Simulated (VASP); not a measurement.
Wanted: the native input for a VASP 6.6.1 run.

| Property | Result |
| --- | --- |
| Task | single point |
| Functional | r2SCAN |
| Potentials or basis | VASP PAW PBE potentials, release 64 (H, Sn_d, Ga_d, Ca_sv) |
| Cutoff | 520 eV |
| k mesh | 5 × 5 × 4, shifted |
| Occupations | fermi-dirac, width 0.0874 eV |
| Spin | no spin polarisation |
| Dipole correction | no |
| Further INCAR settings | ALGO = Normal; EDIFF = 1e-07; NBANDS = 27 |

Crystal: CaGaSnH.

```
H Sn Ga Ca
1.0
     2.17691    3.82057   -0.01989
    -2.22616    3.84900   -0.13604
     0.13158   -0.10198    5.27642
H Sn Ga Ca
1 1 1 1
Direct
  0.66539 0.66936 0.97461
  0.33212 0.32853 0.45216
  0.66429 0.65462 0.61209
  0.00152 0.99682 0.99415
```

The cell was built by a generator and needn't be a form met in nature.

The input as run:

POSCAR

```
CaGaSnH
1.0
    2.1769113500      3.8205664800     -0.0198859300
   -2.2261571400      3.8489984500     -0.1360360800
    0.1315843900     -0.1019839200      5.2764199800
H Sn Ga Ca
1 1 1 1
Direct
    0.6653850000      0.6693590000      0.9746130000
    0.3321210000      0.3285330000      0.4521580000
    0.6642950000      0.6546230000      0.6120920000
    0.0015230000      0.9968210000      0.9941460000
```

INCAR.step1

```
SYSTEM = CaGaSnH
ALGO = Normal
EDIFF = 1E-4
ENCUT = 520
GGA = PE
ISMEAR = -1
LASPH = .TRUE.
LCHARG = .FALSE.
LREAL = .FALSE.
LWAVE = .TRUE.
NBANDS = 27
NELM = 100
PREC = Accurate
SIGMA = 0.0874
```

INCAR.step2

```
SYSTEM = CaGaSnH
ALGO = Normal
EDIFF = 1E-7
ENCUT = 520
ISIF = 2
ISMEAR = -1
ISTART = 1
LASPH = .TRUE.
LCHARG = .FALSE.
LMIXTAU = .TRUE.
LREAL = .FALSE.
LWAVE = .FALSE.
METAGGA = R2SCAN
NBANDS = 27
NELM = 100
PREC = Accurate
SIGMA = 0.0874
```

KPOINTS

```
Automatic mesh
0
Gamma
  5 5 4
  0 0 0.5
```

Potentials or basis: VASP PAW PBE potentials, release 64 (H, Sn_d, Ga_d, Ca_sv).

Run with:

```console
$ cat potpaw_PBE.64/H/POTCAR potpaw_PBE.64/Sn_d/POTCAR potpaw_PBE.64/Ga_d/POTCAR potpaw_PBE.64/Ca_sv/POTCAR > POTCAR
$ cp INCAR.step1 INCAR
$ mpirun -np 1 vasp_std > vasp.out
$ cp INCAR.step2 INCAR
$ mpirun -np 1 vasp_std > vasp.out
```

Results of the run:

| Quantity | Value |
| --- | --- |
| Pressure | -3.5 GPa |
| Largest force | 0.690 eV/Å |
| Band gap on the k mesh | 0.28 eV, indirect (least direct gap 0.90 eV) |

Caveat: the PAW data sets were made with another functional, which shifts forces and pressure a little; spin-orbit coupling is left out, which moves the levels of the heavy elements.

Wall time 4.9 min on 1 thread of Intel(R) Xeon(R) Platinum 8488C (Sapphire Rapids), with other jobs on the host, peak memory 0.33 GiB.
